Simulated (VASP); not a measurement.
F on the O site in a 72-atom supercell of TiO2 (space group P4_2/mnm). The numbers are results of PBE GGA, VASP's PBE PAW potentials (set 64) (plane waves; VASP), not measurements. Numerical set-up: PREC = Normal, LREAL = Auto, EDIFF = 1E-5, 400 eV cut-off, 1×1×1 Γ-centred mesh, Gaussian smearing of 0.050 eV, potentials Ti O F.

The supercell is sampled at Γ alone, which is coarse: total energies, pressure and levels can be off, energies of defects by several tenths of an eV.

The cell is small, and no image-charge or alignment corrections are applied, so charged states are rough. Supercells with an even electron count ran without spin, so their triplet states are missed; the O₂ reference is the spin-polarised triplet.

```tsv
charge q	E(defect, q) − E(host) (eV)
+1	-1.128
0	2.214
```

In the host supercell the valence-band maximum lies at 1.606 eV and the gap is 1.62 eV.

Question: With the elements' solids or diatomic molecules as reservoirs (μ(O) = -4.944 eV, μ(F) = -1.808 eV), what is the formation energy of the neutral defect?

Answer: E_f = 2.214 − (-1.808) + (-4.944) = -0.92 eV. (PBE overbinds O₂, which shifts this value.)

Question: Which of these charge states are stable as the Fermi level moves from the valence to the conduction band, and where are the transition levels above the valence-band maximum?

Answer: With E_f(q) = E(q) − E(host) + q(E_VBM + E_F) + const, the lowest state runs +1 over the whole gap, so no level between the computed states lies in it. The +1/0 level comes out only just above the conduction-band minimum, by less than the uncertainty of this set-up. Negative states are not part of this set.

Runs of the series that failed, ran out of time, didn't relax or are held back are left out.

The neutral defect cell ran spin-polarised with one unpaired electron; the +1 cell and the host ran without spin. The host relaxed with its symmetry held, the defect cells without symmetry. Rutile is soft towards polar distortions in PBE, so part of the defect cells' relaxation energy can come from the host lattice and not from the defect.
